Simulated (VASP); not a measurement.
Method: PBE GGA, VASP's PBE PAW potentials (set 64) (plane waves; VASP 6.6.1).

The input files of a VASP run:

### INCAR
```
SYSTEM = Pb28Te26
PREC = Normal; ENCUT = 400; LREAL = Auto
LASPH = .TRUE.; ISYM = 0; NELECT = 269.0
EDIFF = 1E-5; NELM = 100; NELMIN = 4
ALGO = Fast; LMAXMIX = 4
ISMEAR = 0; SIGMA = 0.05
GGA = PE
ISPIN = 2; NUPDOWN = 1
IBRION = 2; NSW = 60; ISIF = 2
EDIFFG = -0.03
LWAVE = .FALSE.; LCHARG = .FALSE.; LORBIT = 10
```

**POSCAR**
```
Pb28Te26
1.0
  0.0000000000   9.8416856314   9.8416856314
  9.8416856314   0.0000000000   9.8416856314
  9.8416856314   9.8416856314   0.0000000000
Te Pb
26 28
Direct
  0.0000000000   0.0000000000   0.0000000000
  0.0000000000   0.0000000000   0.3333330000
  0.0000000000   0.0000000000   0.6666670000
  0.0000000000   0.3333330000   0.0000000000
  0.0000000000   0.3333330000   0.3333330000
  1.0000000000   0.3333330000   0.6666670000
  0.0000000000   0.6666670000   0.0000000000
  0.0000000000   0.6666670000   0.3333330000
  1.0000000000   0.6666670000   0.6666670000
  0.3333330000   0.0000000000   0.0000000000
  0.3333330000   0.0000000000   0.3333330000
  0.3333330000   1.0000000000   0.6666670000
  0.3333330000   0.3333330000   0.0000000000
  0.3333330000   0.3333330000   0.3333330000
  0.3333330000   0.6666670000   0.0000000000
  0.3333330000   0.6666670000   0.3333330000
  0.3333330000   0.6666670000   0.6666670000
  0.6666670000   0.0000000000   0.0000000000
  0.6666670000   0.0000000000   0.3333330000
  0.6666670000   1.0000000000   0.6666670000
  0.6666670000   0.3333330000   0.0000000000
  0.6666670000   0.3333330000   0.3333330000
  0.6666670000   0.3333330000   0.6666670000
  0.6666670000   0.6666670000   0.0000000000
  0.6666670000   0.6666670000   0.3333330000
  0.6666670000   0.6666670000   0.6666670000
  0.1666670000   0.1666670000   0.1666670000
  0.1666670000   0.1666670000   0.5000000000
  0.1666670000   0.1666670000   0.8333330000
  0.1666670000   0.5000000000   0.1666670000
  0.1666670000   0.5000000000   0.5000000000
  0.1666670000   0.5000000000   0.8333330000
  0.1666670000   0.8333330000   0.1666670000
  0.1666670000   0.8333330000   0.5000000000
  0.1666670000   0.8333330000   0.8333330000
  0.5000000000   0.1666670000   0.1666670000
  0.5000000000   0.1666670000   0.5000000000
  0.5000000000   0.1666670000   0.8333330000
  0.5000000000   0.5000000000   0.1666670000
  0.5000000000   0.5000000000   0.5000000000
  0.3315300000   0.3322800000   0.6646810000
  0.5000000000   0.5000000000   0.8333330000
  0.5000000000   0.8333330000   0.1666670000
  0.5000000000   0.8333330000   0.5000000000
  0.5000000000   0.8333330000   0.8333330000
  0.8333330000   0.1666670000   0.1666670000
  0.8333330000   0.1666670000   0.5000000000
  0.8333330000   0.1666670000   0.8333330000
  0.8333330000   0.5000000000   0.1666670000
  0.8333330000   0.5000000000   0.5000000000
  0.8333330000   0.5000000000   0.8333330000
  0.8333330000   0.8333330000   0.1666670000
  0.8333330000   0.8333330000   0.5000000000
  0.8333330000   0.8333330000   0.8333330000
```

KPOINTS:
```
K-points
0
gamma
  1 1 1
```

POTCAR, in this order: Te Pb (PBE.64 set). Program: vasp_gam. The INCAR's line for the spin-polarised start is left out here.

The resulting files:

OSZICAR:
```
...
RMM:   3    -0.198366479871E+03   -0.10667E-02   -0.12100E-02   709   0.183E-01    0.150E-01
RMM:   4    -0.198366553819E+03   -0.73948E-04   -0.16515E-03   709   0.724E-02    0.859E-02
RMM:   5    -0.198366557503E+03   -0.36836E-05   -0.34727E-04   667   0.355E-02    0.316E-02
RMM:   6    -0.198366568574E+03   -0.11071E-04   -0.11816E-04   625   0.183E-02    0.171E-02
RMM:   7    -0.198366568522E+03    0.51825E-07   -0.14174E-05   392   0.701E-03
  20 F= -.19836657E+03 E0= -.19836654E+03  d E =-.207378E-01  mag=     1.0000
       N       E                     dE             d eps       ncg     rms          rms(c)
DAV:   1    -0.198331467755E+03    0.35101E-01   -0.44271E+00   648   0.360E+00    0.123E+00
RMM:   2    -0.198354092298E+03   -0.22625E-01   -0.28099E-01   648   0.902E-01    0.380E-01
RMM:   3    -0.198358307017E+03   -0.42147E-02   -0.47808E-02   708   0.365E-01    0.300E-01
RMM:   4    -0.198358585260E+03   -0.27824E-03   -0.65820E-03   709   0.145E-01    0.169E-01
RMM:   5    -0.198358603431E+03   -0.18171E-04   -0.13929E-03   671   0.705E-02    0.644E-02
RMM:   6    -0.198358647953E+03   -0.44522E-04   -0.47446E-04   782   0.361E-02    0.360E-02
RMM:   7    -0.198358647862E+03    0.91413E-07   -0.54091E-05   485   0.136E-02
  21 F= -.19835865E+03 E0= -.19835861E+03  d E =-.128171E-01  mag=     1.0000
       N       E                     dE             d eps       ncg     rms          rms(c)
DAV:   1    -0.198356357565E+03    0.22904E-02   -0.20861E+00   648   0.247E+00    0.837E-01
RMM:   2    -0.198366942099E+03   -0.10585E-01   -0.13177E-01   648   0.618E-01    0.260E-01
RMM:   3    -0.198368886596E+03   -0.19445E-02   -0.22243E-02   711   0.250E-01    0.203E-01
RMM:   4    -0.198369007376E+03   -0.12078E-03   -0.30008E-03   704   0.982E-02    0.115E-01
RMM:   5    -0.198369013830E+03   -0.64540E-05   -0.65236E-04   670   0.482E-02    0.436E-02
RMM:   6    -0.198369033998E+03   -0.20168E-04   -0.22261E-04   755   0.247E-02    0.247E-02
RMM:   7    -0.198369033421E+03    0.57653E-06   -0.24343E-05   408   0.929E-03
  22 F= -.19836903E+03 E0= -.19836900E+03  d E =-.232027E-01  mag=     1.0000
       N       E                     dE             d eps       ncg     rms          rms(c)
DAV:   1    -0.198372148855E+03   -0.31149E-02   -0.14216E-01   688   0.655E-01    0.186E-01
RMM:   2    -0.198372820846E+03   -0.67199E-03   -0.81100E-03   648   0.159E-01    0.610E-02
RMM:   3    -0.198372953755E+03   -0.13291E-03   -0.14370E-03   703   0.641E-02    0.581E-02
RMM:   4    -0.198372966839E+03   -0.13084E-04   -0.20926E-04   725   0.252E-02    0.387E-02
RMM:   5    -0.198372965170E+03    0.16690E-05   -0.43080E-05   488   0.124E-02
  23 F= -.19837297E+03 E0= -.19837294E+03  d E =-.393175E-02  mag=     1.0000
       N       E                     dE             d eps       ncg     rms          rms(c)
DAV:   1    -0.198372336924E+03    0.62991E-03   -0.10225E+00   648   0.175E+00    0.504E-01
RMM:   2    -0.198377149225E+03   -0.48123E-02   -0.58565E-02   648   0.426E-01    0.162E-01
RMM:   3    -0.198378126905E+03   -0.97768E-03   -0.10589E-02   705   0.173E-01    0.154E-01
RMM:   4    -0.198378224744E+03   -0.97839E-04   -0.15351E-03   736   0.679E-02    0.102E-01
RMM:   5    -0.198378216342E+03    0.84022E-05   -0.31299E-04   658   0.334E-02    0.314E-02
RMM:   6    -0.198378225819E+03   -0.94773E-05   -0.11275E-04   635   0.180E-02    0.213E-02
RMM:   7    -0.198378224311E+03    0.15083E-05   -0.17569E-05   397   0.737E-03
  24 F= -.19837822E+03 E0= -.19837822E+03  d E =-.919089E-02  mag=     1.0000
       N       E                     dE             d eps       ncg     rms          rms(c)
DAV:   1    -0.198378113723E+03    0.11210E-03   -0.51561E-02   752   0.394E-01    0.114E-01
RMM:   2    -0.198378368900E+03   -0.25518E-03   -0.30179E-03   648   0.964E-02    0.371E-02
RMM:   3    -0.198378420361E+03   -0.51460E-04   -0.54841E-04   710   0.391E-02    0.365E-02
RMM:   4    -0.198378424537E+03   -0.41768E-05   -0.74612E-05   545   0.153E-02
  25 F= -.19837842E+03 E0= -.19837842E+03  d E =-.939112E-02  mag=     1.0000
       N       E                     dE             d eps       ncg     rms          rms(c)
DAV:   1    -0.198380301395E+03   -0.18810E-02   -0.24104E-01   656   0.848E-01    0.242E-01
RMM:   2    -0.198381502908E+03   -0.12015E-02   -0.13718E-02   648   0.206E-01    0.801E-02
RMM:   3    -0.198381739559E+03   -0.23665E-03   -0.23023E-03   721   0.820E-02    0.694E-02
RMM:   4    -0.198381762103E+03   -0.22544E-04   -0.30691E-04   710   0.313E-02    0.452E-02
RMM:   5    -0.198381762126E+03   -0.22295E-07   -0.61974E-05   547   0.156E-02
  26 F= -.19838176E+03 E0= -.19838176E+03  d E =-.333759E-02  mag=     1.0000
       N       E                     dE             d eps       ncg     rms          rms(c)
DAV:   1    -0.198379572812E+03    0.21893E-02   -0.78389E-01   648   0.153E+00    0.435E-01
RMM:   2    -0.198383469296E+03   -0.38965E-02   -0.44647E-02   648   0.371E-01    0.143E-01
RMM:   3    -0.198384243882E+03   -0.77459E-03   -0.75274E-03   719   0.148E-01    0.124E-01
RMM:   4    -0.198384320282E+03   -0.76400E-04   -0.10251E-03   715   0.569E-02    0.796E-02
RMM:   5    -0.198384322612E+03   -0.23300E-05   -0.20432E-04   664   0.283E-02    0.270E-02
RMM:   6    -0.198384329835E+03   -0.72235E-05   -0.61627E-05   523   0.149E-02
  27 F= -.19838433E+03 E0= -.19838433E+03  d E =-.590530E-02  mag=     1.0000
       N       E                     dE             d eps       ncg     rms          rms(c)
DAV:   1    -0.198385427430E+03   -0.11048E-02   -0.34390E-01   652   0.102E+00    0.276E-01
RMM:   2    -0.198387191042E+03   -0.17636E-02   -0.19721E-02   648   0.247E-01    0.918E-02
RMM:   3    -0.198387533420E+03   -0.34238E-03   -0.33131E-03   732   0.985E-02    0.813E-02
RMM:   4    -0.198387562452E+03   -0.29032E-04   -0.39928E-04   710   0.369E-02    0.465E-02
RMM:   5    -0.198387565111E+03   -0.26586E-05   -0.82098E-05   607   0.185E-02
  28 F= -.19838757E+03 E0= -.19838756E+03  d E =-.323528E-02  mag=     1.0000
       N       E                     dE             d eps       ncg     rms          rms(c)
DAV:   1    -0.198386518776E+03    0.10437E-02   -0.45368E-01   652   0.117E+00    0.318E-01
RMM:   2    -0.198388845325E+03   -0.23265E-02   -0.26088E-02   648   0.285E-01    0.106E-01
RMM:   3    -0.198389307775E+03   -0.46245E-03   -0.44666E-03   736   0.114E-01    0.943E-02
RMM:   4    -0.198389345664E+03   -0.37889E-04   -0.51965E-04   707   0.425E-02    0.534E-02
RMM:   5    -0.198389350364E+03   -0.47007E-05   -0.11192E-04   657   0.216E-02    0.172E-02
RMM:   6    -0.198389354618E+03   -0.42536E-05   -0.33581E-05   436   0.114E-02
  29 F= -.19838935E+03 E0= -.19838935E+03  d E =-.502478E-02  mag=     1.0000
       N       E                     dE             d eps       ncg     rms          rms(c)
DAV:   1    -0.198389135251E+03    0.21511E-03   -0.63453E-02   688   0.437E-01    0.119E-01
RMM:   2    -0.198389465635E+03   -0.33038E-03   -0.36904E-03   648   0.107E-01    0.393E-02
RMM:   3    -0.198389532449E+03   -0.66813E-04   -0.63953E-04   736   0.427E-02    0.357E-02
RMM:   4    -0.198389537945E+03   -0.54963E-05   -0.72630E-05   553   0.160E-02
  30 F= -.19838954E+03 E0= -.19838954E+03  d E =-.520811E-02  mag=     1.0000
       N       E                     dE             d eps       ncg     rms          rms(c)
DAV:   1    -0.198389704136E+03   -0.17169E-03   -0.39919E-01   656   0.110E+00    0.324E-01
RMM:   2    -0.198391888901E+03   -0.21848E-02   -0.24579E-02   648   0.272E-01    0.105E-01
RMM:   3    -0.198392325753E+03   -0.43685E-03   -0.42760E-03   729   0.109E-01    0.899E-02
RMM:   4    -0.198392352846E+03   -0.27093E-04   -0.46602E-04   698   0.411E-02    0.534E-02
RMM:   5    -0.198392355388E+03   -0.25414E-05   -0.11540E-04   654   0.216E-02    0.171E-02
RMM:   6    -0.198392359287E+03   -0.38995E-05   -0.31930E-05   434   0.111E-02
  31 F= -.19839236E+03 E0= -.19839236E+03  d E =-.282134E-02  mag=     1.0000
```

OUTCAR:
```
------------------------ aborting loop because EDIFF is reached ----------------------------------------
  FORCE on cell =-STRESS in cart. coord.  units (eV):
  Direction    XX          YY          ZZ          XY          YZ          ZX
  --------------------------------------------------------------------------------------
  Total        8.6778872      8.7183903      8.4988292     -0.2800994     -0.3301504     -0.3214891
  in kB        7.2926626      7.3267004      7.1421871     -0.2353880     -0.2774495     -0.2701708
  external PRESSURE =       7.2538500 kB  Pullay stress =       0.0000000 kB
  volume of cell :     1906.51
      direct lattice vectors                 reciprocal lattice vectors
     0.000000000  9.841685631  9.841685631    -0.050804305  0.050804305  0.050804305
     9.841685631  0.000000000  9.841685631     0.050804305 -0.050804305  0.050804305
     9.841685631  9.841685631  0.000000000     0.050804305  0.050804305 -0.050804305
  FREE ENERGIE OF THE ION-ELECTRON SYSTEM (eV)
  ---------------------------------------------------
  free  energy   TOTEN  =      -198.3923592872 eV

  energy  without entropy=     -198.3923586094  energy(sigma->0) =     -198.39235895

 total charge

# of ion       s       p       d       tot
------------------------------------------
    1        1.389   1.978   0.017   3.384
    2        1.384   1.983   0.015   3.382
    3        1.384   1.984   0.015   3.383
    4        1.385   1.984   0.016   3.385
    5        1.384   1.985   0.015   3.384
    6        1.383   1.982   0.015   3.380
    7        1.389   1.979   0.017   3.384
    8        1.388   1.978   0.017   3.384
    9        1.385   1.984   0.016   3.385
   10        1.385   1.984   0.016   3.385
   11        1.384   1.985   0.015   3.384
   12        1.383   1.982   0.015   3.380
   13        1.383   1.982   0.015   3.379
   14        1.383   1.982   0.015   3.380
   15        1.384   1.984   0.015   3.383
   16        1.385   1.984   0.016   3.384
   17        1.383   1.982   0.015   3.379
   18        1.389   1.979   0.017   3.384
   19        1.389   1.978   0.017   3.384
   20        1.385   1.984   0.016   3.385
   21        1.384   1.984   0.015   3.383
   22        1.385   1.983   0.016   3.384
   23        1.383   1.982   0.015   3.380
   24        1.384   1.984   0.015   3.383
   25        1.388   1.978   0.017   3.384
   26        1.384   1.985   0.015   3.384
   27        1.775   1.040   0.095   2.910
   28        1.774   1.042   0.094   2.910
   29        1.764   1.104   0.089   2.957
   30        1.775   1.040   0.095   2.909
   31        1.763   1.104   0.088   2.956
   32        1.764   1.092   0.089   2.946
   33        1.773   1.045   0.096   2.914
   34        1.775   1.041   0.095   2.911
   35        1.775   1.042   0.096   2.913
   36        1.775   1.040   0.095   2.910
   37        1.763   1.104   0.088   2.955
   38        1.764   1.092   0.089   2.946
   39        1.775   1.041   0.095   2.911
   40        1.764   1.093   0.089   2.946
   41        1.678   1.655   0.043   3.376
   42        1.774   1.039   0.094   2.907
   43        1.773   1.048   0.096   2.917
   44        1.775   1.040   0.095   2.910
   45        1.775   1.040   0.095   2.910
   46        1.773   1.044   0.096   2.913
   47        1.775   1.040   0.095   2.910
   48        1.775   1.041   0.096   2.912
   49        1.773   1.047   0.095   2.916
   50        1.775   1.040   0.095   2.910
   51        1.775   1.041   0.095   2.911
   52        1.781   1.085   0.092   2.958
   53        1.773   1.045   0.096   2.914
   54        1.773   1.049   0.096   2.918
--------------------------------------------------
tot         85.533  81.715   2.984 170.232

 magnetization (x)

# of ion       s       p       d       tot
------------------------------------------
    1        0.003   0.008   0.000   0.011
    2        0.000  -0.000  -0.000  -0.000
    3       -0.000   0.000   0.000   0.000
    4        0.000   0.006  -0.000   0.007
    5        0.000   0.000   0.000   0.000
    6        0.000   0.005   0.000   0.006
    7        0.003   0.009   0.000   0.012
    8        0.003   0.008   0.000   0.011
    9        0.000   0.007  -0.000   0.007
   10        0.000   0.007  -0.000   0.007
   11        0.000   0.000   0.000   0.000
   12        0.000   0.005   0.000   0.005
   13        0.000   0.005   0.000   0.005
   14        0.000   0.005   0.000   0.005
   15       -0.000   0.000   0.000   0.000
   16        0.000   0.006  -0.000   0.007
   17        0.000   0.004   0.000   0.005
   18        0.003   0.009   0.000   0.013
   19        0.003   0.008   0.000   0.011
   20        0.000   0.007  -0.000   0.007
   21       -0.000   0.000   0.000   0.000
   22        0.000   0.006  -0.000   0.007
   23        0.000   0.004   0.000   0.005
   24       -0.000  -0.000   0.000  -0.000
   25        0.003   0.009   0.000   0.012
   26       -0.000   0.000   0.000   0.000
   27        0.000  -0.000   0.000   0.000
...
```
(Selected blocks of OUTCAR.)

**CONTCAR**
```
Pb28Te26
   1.00000000000000
     0.0000000000000000    9.8416856314000007    9.8416856314000007
     9.8416856314000007    0.0000000000000000    9.8416856314000007
     9.8416856314000007    9.8416856314000007    0.0000000000000000
  Te              Pb
    26    28
Direct
     0.0002355735961339    0.0003106495883063    0.9961665561018693
     0.9992512922126774    0.9992751558112284    0.3318807042870434
     0.0005180540683215    0.0007455625612716    0.6647874505186606
     0.9950231834118477    0.3330965402113095    0.0038667042090072
     0.0004529913520079    0.3317558388532092    0.3332608889359580
     0.0001957076762335    0.3340661188608264    0.6667737436323259
     0.0027678308808325    0.6665079610004024    0.9985015484848010
     0.0002245643934240    0.6635357233880450    0.3325227674873821
     0.9947724797870587    0.6717771130106932    0.6651836119214435
     0.3329389517272252    0.9947755339006702    0.0043103660321725
     0.3318320469915752    0.0005295145284825    0.3331882532031715
     0.3338309525422700    0.0002805892493167    0.6666214862208110
     0.3323768469139189    0.3323320793262040    0.9980540383055194
     0.3342696334564422    0.3342109191449504    0.3320546897774099
     0.3343494610830021    0.6655850741972607    0.9977108112840106
     0.3332792741408280    0.6714326364748543    0.3274239619458804
     0.3317477969005411    0.6666927417703271    0.6647953464595395
     0.6663910152253230    0.0027376392802550    0.9986229742356010
     0.6636336121189677    0.0003317855841611    0.3322769657466138
     0.6715546281697560    0.9947556979977289    0.6653460818600164
     0.6654715494038778    0.3345739609981823    0.9977732466447929
     0.6712344198812140    0.3336962094900883    0.3272444676852956
     0.6662401805242721    0.3318665664222277    0.6648822699961741
     0.6668790766916582    0.6669538866843163    0.9993939194618813
     0.6661253180120826    0.6661844818323175    0.3358311938038814
     0.6653925405469026    0.6654007238309809    0.6673740824965606
     0.1664093434872115    0.1660647773250992    0.1677607565113785
     0.1692769483604265    0.1694059977315686    0.5043235336490699
     0.1700715931433457    0.1691712242750898    0.8411552245091062
     0.1687394466333522    0.4972769391450385    0.1678648122121422
     0.1700320252358908    0.5073681761025453    0.5037794172177430
     0.1604081930309258    0.4973098533621655    0.8306158692378235
     0.1617173065238939    0.8312927399351238    0.1658659288889619
     0.1651450707648294    0.8343853219564281    0.5001672731313380
     0.1690958233325152    0.8335881039338414    0.8323605141717877
     0.4974325172760346    0.1687150925112347    0.1678250863685132
     0.5071981725716791    0.1700412087224044    0.5036680439396242
     0.4970667240582745    0.1601205768883406    0.8310168807148041
     0.5006561707088986    0.5009428845142803    0.1675786529498799
     0.4964807868938374    0.4964926467828851    0.4952738374546028
     0.3329800476957537    0.3329089328076705    0.6660494039991113
     0.4978762848252953    0.4979197004393683    0.8301411109357356
     0.5056898786587608    0.8351706556071229    0.1696438249162111
     0.4983606222051843    0.8340868045113625    0.5026857595801320
     0.5011687709525798    0.8326810305036493    0.8354021468454321
     0.8316476053110047    0.1621745690392057    0.1651954484589027
     0.8341890735883403    0.1649414565624353    0.5003572681614593
     0.8333405282701761    0.1693111468346270    0.8324162107502543
     0.8355326060130192    0.5052512094816211    0.1693996391869802
     0.8339139887638113    0.4976922024305699    0.5031169771890690
     0.8327735360576890    0.5010764004474766    0.8355796947508057
     0.8335219398355738    0.8335161691584232    0.1673754701326409
     0.8315131932088842    0.8316988591393851    0.4953822370783904
     0.8349698208844177    0.8349316158534165    0.8401648463202828
```

The cell is charged, with a uniform compensating background. The supercell is sampled at Γ alone, which is coarse: total energies, pressure and levels can be off, energies of defects by several tenths of an eV. The run has a spin-polarised start.

The cell is a supercell of rock-salt PbTe, its stable phase, with a defect: Pb_Te (Pb on a Te site), charge -1. The lattice was held fixed and only the atoms were relaxed.
